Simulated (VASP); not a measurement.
# YbSi (Pm-3m) in VASP: notebook, part 3 of 3

VASP 6.6.1.

## 5. Single point, PBE (22.82 Å³/atom)

This run uses another cell than the first one, of 22.82 Å³/atom.

INCAR reads:

```
SYSTEM = YbSi
ALGO = Normal
EDIFF = 1E-6
ENCUT = 600
GGA = PE
GGA_COMPAT = .FALSE.
ISIF = 2
ISMEAR = 0
LASPH = .TRUE.
LCHARG = .FALSE.
LMAXMIX = 6
LREAL = .FALSE.
LWAVE = .FALSE.
NBANDS = 21
NELM = 200
PREC = Accurate
SIGMA = 0.05
```

KPOINTS reads:

```
k-points
0
G
  10 10 10
  0 0 0
```

POSCAR reads:

```
YbSi
1.0
    3.5735442376      0.0000000000      0.0000000000
    0.0000000000      3.5735442376      0.0000000000
    0.0000000000      0.0000000000      3.5735442376
Yb Si
1 1
Direct
    0.0000000000      0.0000000000      0.0000000000
    0.5000000000      0.5000000000      0.5000000000
```

Potentials or basis: VASP PAW PBE potentials, release 64 (Yb, Si).

Launch:

```
> cat potpaw_PBE.64/Yb/POTCAR potpaw_PBE.64/Si/POTCAR > POTCAR
> mpirun -np 1 vasp_std > vasp.out
```

OUTCAR:

```text
SYSTEM = YbSi
   EDIFF = 1E-6
   ENCUT = 600
   GGA = PE
   ISIF = 2
   ISMEAR = 0
   LASPH = .TRUE.
   LREAL = .FALSE.
   NELM = 200
   PREC = Accurate

 ion  position               nearest neighbor table
   1  0.000  0.000  0.000-   2 3.09   2 3.09   2 3.09   2 3.09   2 3.09   2 3.09   2 3.09   2 3.09

   2  0.500  0.500  0.500-   1 3.09   1 3.09   1 3.09   1 3.09   1 3.09   1 3.09   1 3.09   1 3.09

  LATTYP: Found a simple cubic cell.
 ALAT       =     3.5735442376

  Lattice vectors:

 A1 = (   3.5735442376,   0.0000000000,   0.0000000000)
 A2 = (   0.0000000000,   3.5735442376,   0.0000000000)
 A3 = (   0.0000000000,   0.0000000000,   3.5735442376)

Analysis of symmetry for initial positions (statically):
=====================================================================
 Subroutine PRICEL returns:
 Original cell was already a primitive cell.

 Routine SETGRP: Setting up the symmetry group for a
 simple cubic supercell.

 Subroutine GETGRP returns: Found 48 space group operations
 (whereof 48 operations were pure point group operations)
 out of a pool of 48 trial point group operations.

The static configuration has the point symmetry O_h .

Analysis of symmetry for dynamics (positions and initial velocities):
=====================================================================
 Subroutine PRICEL returns:
 Original cell was already a primitive cell.

 Routine SETGRP: Setting up the symmetry group for a
 simple cubic supercell.

 Subroutine GETGRP returns: Found 48 space group operations
 (whereof 48 operations were pure point group operations)
 out of a pool of 48 trial point group operations.

The dynamic configuration has the point symmetry O_h .

 Subroutine INISYM returns: Found 48 space group operations
 (whereof 48 operations are pure point group operations),
 and found     1 'primitive' translations

----------------------------------------------------------------------------------------

                                     Primitive cell

  volume of cell :      45.6349

  direct lattice vectors                    reciprocal lattice vectors
     3.573544238  0.000000000  0.000000000     0.279834230  0.000000000  0.000000000
     0.000000000  3.573544238  0.000000000     0.000000000  0.279834230  0.000000000
     0.000000000  0.000000000  3.573544238     0.000000000  0.000000000  0.279834230

  length of vectors
     3.573544238  3.573544238  3.573544238     0.279834230  0.279834230  0.279834230

  position of ions in fractional coordinates (direct lattice)
     0.000000000  0.000000000  0.000000000
     0.500000000  0.500000000  0.500000000

  ion indices of the primitive-cell ions
   primitive index   ion index
                 1           1
                 2           2

----------------------------------------------------------------------------------------

 KPOINTS: k-points

Automatic generation of k-mesh.
 Grid dimensions read from file:
 generate k-points for:   10   10   10

 Generating k-lattice:

  Cartesian coordinates                     Fractional coordinates (reciprocal lattice)
     0.027983423  0.000000000  0.000000000     0.100000000  0.000000000  0.000000000
     0.000000000  0.027983423  0.000000000     0.000000000  0.100000000  0.000000000
     0.000000000  0.000000000  0.027983423     0.000000000  0.000000000  0.100000000

  Length of vectors
     0.027983423  0.027983423  0.027983423

  Shift w.r.t. Gamma in fractional coordinates (k-lattice)
     0.000000000  0.000000000  0.000000000

 Subroutine IBZKPT returns following result:
 ===========================================

 Found     56 irreducible k-points:

 Following reciprocal coordinates:
            Coordinates               Weight
  0.000000  0.000000  0.000000      1.000000
  0.100000  0.000000  0.000000      6.000000
  0.200000  0.000000  0.000000      6.000000
  0.300000  0.000000  0.000000      6.000000
  0.400000  0.000000  0.000000      6.000000
  0.500000  0.000000  0.000000      3.000000
[... 16 lines left out ...]
  0.200000  0.100000  0.100000     24.000000
  0.300000  0.100000  0.100000     24.000000
 [... further k-points ...]
   k-points           NKPTS =     56   k-points in BZ     NKDIM =     56   number of bands    NBANDS=     21
   number of dos      NEDOS =    301   number of ions     NIONS =      2
   total plane-waves  NPLWV =  27000
   dimension x,y,z NGX =    30 NGY =   30 NGZ =   30
   dimension x,y,z NGXF=    60 NGYF=   60 NGZF=   60
   ions per type =               1   1
   NGX,Y,Z   is equivalent  to a cutoff of  13.96, 13.96, 13.96 a.u.
   NGXF,Y,Z  is equivalent  to a cutoff of  27.91, 27.91, 27.91 a.u.
 SYSTEM =  YbSi
   PREC   = accura    normal or accurate (medium, high low for compatibility)
   ISTART =      0    job   : 0-new  1-cont  2-samecut
   ICHARG =      2    charge: 1-file 2-atom 10-const
   ISPIN  =      1    spin polarized calculation?
   LNONCOLLINEAR =      F non collinear calculations
   LSORBIT =      F    spin-orbit coupling
   LASPH  =      T    aspherical Exc in radial PAW
   ENCUT  =  600.0 eV  44.10 Ry    6.64 a.u.   7.14  7.14  7.14*2*pi/ulx,y,z
   NELM   =    200;   NELMIN=  2; NELMDL= -5     # of ELM steps
   EDIFF  = 0.1E-05   stopping-criterion for ELM
   LREAL  =      F    real-space projection
   EDIFFG = 0.1E-04   stopping-criterion for IOM
   NSW    =      0    number of steps for IOM
   IBRION =     -1    ionic relax: 0-MD 1-quasi-New 2-CG
   NFREE  =      0    steps in history (QN), initial steepest desc. (CG)
   ISIF   =      2    stress and relaxation
   ISYM   =      2    0-nonsym 1-usesym 2-fastsym
   POTIM  = 0.5000    time-step for ionic-motion
   TEBEG  =    0.0;   TEEND  =   0.0 temperature during run
   PSTRESS=    0.0 pullay stress
   NELECT =      28.0000    total number of electrons
   NUPDOWN=      -1.0000    fix difference up-down
   EMIN   =  10.00;   EMAX   =-10.00  energy-range for DOS
   EFERMI =   0.00;   METHOD = LEGACY
   ISMEAR =     0;   SIGMA  =   0.05  broadening in eV -4-tet -1-fermi 0-gaus
   EFERMI_NEDOS =   21; number of points for ismear=-14 and -15
   IALGO  =     38    algorithm
   IMIX   =      4    mixing-type and parameters
     AMIX     =   0.40;   BMIX     =  1.00
     AMIX_MAG =   1.60;   BMIX_MAG =  1.00
  volume/ion in A,a.u.               =      22.82       153.98
  Fermi-wavevector in a.u.,A,eV,Ry     =   1.391111  2.628818 26.329843  1.935189
  Thomas-Fermi vector in A             =   2.514981
   LORBIT       =      0    0 simple, 1 ext, 2 COOP (PROOUT), +10 PAW based schemes
   GGA     = PE    functional components
   LHFCALC =     F    Hartree Fock is set to
   AEXX    =    0.0000 exact exchange contribution
   IVDW    =     0    specifies the selected vdW correction
   LEPSILON=     F    determine dielectric tensor
   LRPA    =     F    only Hartree local field effects (RPA)
 non-spin polarized calculation
 Gauss-broadening in eV      SIGMA  =   0.05
  energy-cutoff  :      600.00
  volume of cell :       45.63
 maximum number of plane-waves:      1568
 NGX is ok and might be reduce to    30
   NGX = 15   NGY = 15   NGZ = 15

 number of electron      28.0000008 magnetization

 Free energy of the ion-electron system (eV)
  ---------------------------------------------------
  ext. energy  EPLUGINS =         0.00000000
  ---------------------------------------------------
  free energy    TOTEN  =        -9.73106679 eV

  energy without entropy =       -9.72896958  energy(sigma->0) =       -9.73001818

 E-fermi :   4.2274     XC(G=0): -10.5213

 val. band max:        4.1959387290   @ k =   0.1000   0.1000   0.0000
 cond. band min:       4.2622421475   @ k =   0.2000   0.1000   0.0000
 fundamental gap:      0.0663034185
 Fermi energy:         4.2274225971

 k-point     1 :       0.0000    0.0000    0.0000
  band No.  band energies     occupation
      1     -47.3043      2.00000
      2     -19.5051      2.00000
      3     -19.5051      2.00000
      4     -19.5051      2.00000
      5      -5.2171      2.00000
      6       3.6712      2.00000
[... 13 lines left out ...]
     20       9.7069      0.00000
     21       9.7069      0.00000
[... 529 lines left out ...]
 k-point    24 :       0.3000    0.1000    0.1000
  band No.  band energies     occupation
      1     -47.2964      2.00000
      2     -19.6872      2.00000
      3     -19.5134      2.00000
      4     -19.5099      2.00000
      5      -3.9512      2.00000
      6       1.2933      2.00000
[... 13 lines left out ...]
     20      10.8062      0.00000
     21      11.9358      0.00000

 [... further k-points ...]

------------------------ aborting loop because EDIFF is reached ----------------------------------------

  FORCE on cell =-STRESS in cart. coord.  units (eV):
  Direction    XX          YY          ZZ          XY          YZ          ZX
  --------------------------------------------------------------------------------------
  -------------------------------------------------------------------------------------
  Total       -0.7002928     -0.7002928     -0.7002928      0.0000000      0.0000000      0.0000000
  in kB      -24.5862768    -24.5862768    -24.5862768      0.0000000      0.0000000      0.0000000
  external PRESSURE =     -24.5862768 kB  Pullay stress =       0.0000000 kB

 VOLUME and BASIS-vectors are now :
 -----------------------------------------------------------------------------
  energy-cutoff  :      600.00
  volume of cell :       45.63
      direct lattice vectors                 reciprocal lattice vectors
     3.573544238  0.000000000  0.000000000     0.279834230  0.000000000  0.000000000
     0.000000000  3.573544238  0.000000000     0.000000000  0.279834230  0.000000000
     0.000000000  0.000000000  3.573544238     0.000000000  0.000000000  0.279834230

 POSITION                                       TOTAL-FORCE (eV/Angst)
 -----------------------------------------------------------------------------------
      0.00000      0.00000      0.00000         0.000000      0.000000      0.000000
      1.78677      1.78677      1.78677         0.000000      0.000000      0.000000
 -----------------------------------------------------------------------------------
    total drift:                               -0.000000     -0.000000      0.000000

  FREE ENERGIE OF THE ION-ELECTRON SYSTEM (eV)
  ---------------------------------------------------
  free  energy   TOTEN  =        -9.7310667878 eV

  energy  without entropy=       -9.7289695764  energy(sigma->0) =       -9.73001818
```

It took 2.1 min on 1 thread of Intel Xeon 8481C, shared host; peak memory 0.24 GiB.

What came out:

```
Free energy            : -9.7311 eV
Pressure               : -2.5 GPa
Band gap on the k mesh : zero (bands 14 and 15 overlap by 1.32 eV)
```

Caveat: spin-orbit coupling is left out, which moves the levels of the heavy elements.

## 6. Single point, PBE (20.51 Å³/atom)

This run uses another cell than the first one, of 20.51 Å³/atom.

INCAR reads:

```
SYSTEM = YbSi
PREC = Accurate
ENCUT = 600
EDIFF = 1E-6
ISMEAR = 0
SIGMA = 0.05
LREAL = .False.
LASPH = .True.
NELM = 200
ALGO = Normal
ISIF = 2
LWAVE = .False.
LCHARG = .False.
GGA = PE
NBANDS = 21
GGA_COMPAT = .False.
LMAXMIX = 6
```

KPOINTS reads:

```
Automatic mesh
0
Gamma
  10 10 10
  0 0 0
```

POSCAR reads:

```
YbSi
1.0
    3.4486316950      0.0000000000      0.0000000000
    0.0000000000      3.4486316950      0.0000000000
    0.0000000000      0.0000000000      3.4486316950
Yb Si
1 1
Direct
    0.0000000000      0.0000000000      0.0000000000
    0.5000000000      0.5000000000      0.5000000000
```

Potentials or basis: VASP PAW PBE potentials, release 64 (Yb, Si).

Launch:

```
> cat potpaw_PBE.64/Yb/POTCAR potpaw_PBE.64/Si/POTCAR > POTCAR
> mpirun -np 1 vasp_std > vasp.out
```

Wall time 2 min (1 thread of Intel Xeon 8481C, shared host); peak memory 0.22 GiB.

The run converged. Its results:

```yaml
Free_energy: -9.7518 eV
Pressure: 2.1 GPa
Band_gap_on_the_k_mesh: zero (bands 14 and 15 overlap by 1.23 eV)
```

Levels at points of the mesh, in eV from the Fermi level:
```tsv
k point	band 11	band 12	band 13	band 14	band 15	band 16	band 17	band 18
(0.00, 0.00, 0.00)	-0.55	-0.52	-0.07	-0.07	2.06	2.06	2.06	5.78
(0.50, 0.00, 0.00)	-0.54	-0.44	-0.44	0.53	0.53	1.48	5.53	6.62
(0.50, 0.50, 0.00)	-0.50	-0.46	-0.42	-0.42	-0.42	3.22	3.22	3.54
(0.50, 0.50, 0.50)	-0.52	-0.47	-0.47	-0.47	-0.35	4.20	4.20	4.20
```

Caveat: spin-orbit coupling is left out, which moves the levels of the heavy elements. Spin polarisation is off, so any magnetic state and its effect on volume and gap are missing.

## 7. Summary

```csv
cell,smearing,gap on the mesh (eV),pressure (GPa)
"a = 3.519 Å, 2 atoms",gaussian 0.05 eV,none,-1.3
"a = 3.496 Å, 2 atoms",methfessel-paxton 0.15 eV,none,0.0
"a = 3.472 Å, 2 atoms",gaussian 0.05 eV,none,1.5
"a = 3.574 Å, 2 atoms",gaussian 0.05 eV,none,-2.5
"a = 3.449 Å, 2 atoms",gaussian 0.05 eV,none,2.1
```

Alike in all rows: task single point; level PBE; potentials or basis VASP PAW PBE potentials, release 64 (Yb, Si); no spin polarisation; k mesh 10 × 10 × 10; cutoff (eV) 600.

Caveats: spin-orbit coupling is left out, which moves the levels of the heavy elements.

Absolute energies hang on the potentials; compare differences alone.

The gap in the log of VASP goes by the Fermi energy; the results here count the filled bands.